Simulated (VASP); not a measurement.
```yaml
crystal:
  lattice:
    - [0.00000, 2.20916, 2.20916]
    - [2.20916, 0.00000, 2.20916]
    - [2.20916, 2.20916, 0.00000]
  atoms:
    - { symbol: Nb, position: [0.00000, 0.00000, 0.00000] }
    - { symbol: N, position: [0.50000, 0.50000, 0.50000] }
```

Computed with TPSS meta-GGA, VASP's PBE PAW potentials (set 64) (plane waves; VASP 6.6.1). Numerical set-up: 520 eV cut-off, 16×16×16 Γ-centred mesh, tetrahedra with Blöchl corrections, potentials Nb_sv N.

Task: Give the energies of bands 6 to 12 at the high-symmetry points, in eV from the Fermi level.

Result: 
| band | Γ | X | U | L | W |
|---|---|---|---|---|---|
| 6 | -3.29 | -5.78 | -6.79 | -9.08 | -6.58 |
| 7 | -3.29 | -5.00 | -6.00 | -6.95 | -6.03 |
| 8 | -3.29 | -3.98 | -5.55 | -6.95 | -6.03 |
| 9 | -1.97 | -3.98 | -1.88 | 1.46 | -0.10 |
| 10 | -1.97 | 1.76 | 1.95 | 1.46 | -0.10 |
| 11 | -1.97 | 2.73 | 2.13 | 1.96 | 2.74 |
| 12 | 0.04 | 2.73 | 4.08 | 4.41 | 3.46 |

It has no gap at this level: it comes out as a metal or semimetal.

The compound is NbN in the rock salt structure, the cubic δ form, which competes with hexagonal ones. It was relaxed first.
